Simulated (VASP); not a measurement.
A convergence study with VASP on Sn (diamond): one setting is varied, all else stays as given below, so the limit is that of these other settings.

```xyz
2
Lattice="0.0000 3.2445 3.2445 3.2445 0.0000 3.2445 3.2445 3.2445 0.0000" Properties=species:S:1:pos:R:3 pbc="T T T"
Sn     0.0000     0.0000     0.0000
Sn     1.6222     1.6222     1.6222
```

Calculation: PBEsol GGA, VASP's PBE PAW potentials (set 64) (plane waves; VASP). The tightest run used: 550 eV cut-off, 12×12×12 Monkhorst-Pack mesh, Gaussian smearing of 0.050 eV, potentials Sn_d.

| setting | E (eV/atom) | pressure (GPa) | irreducible k-points |
|---|---|---|---|
| 1×1×1 mesh | 3.6063 | 59.85 | 1 |
| 2×2×2 mesh | -4.1282 | 0.98 | 2 |
| 3×3×3 mesh | -3.9270 | 2.90 | 4 |
| 4×4×4 mesh | -4.2255 | 0.89 | 10 |
| 5×5×5 mesh | -4.1894 | 1.20 | 10 |
| 6×6×6 mesh | -4.2298 | 0.96 | 28 |

Task: These are the cheaper rows. Estimate the results at 12×12×12 mesh, and how far the last row shown lies from them.

Result: 
| quantity | tightest run | last row shown is off by |
|---|---|---|
| E (eV/atom) | -4.2307 | 0.0009 |
| pressure (GPa) | 0.95 | 0.01 |

Left out are rungs that failed or repeat a setting and relaxations that didn't move; long series are thinned to 24 rows.

The compound is Sn in the diamond structure, grey tin, stable below 13 °C. The cell was not relaxed at this level.
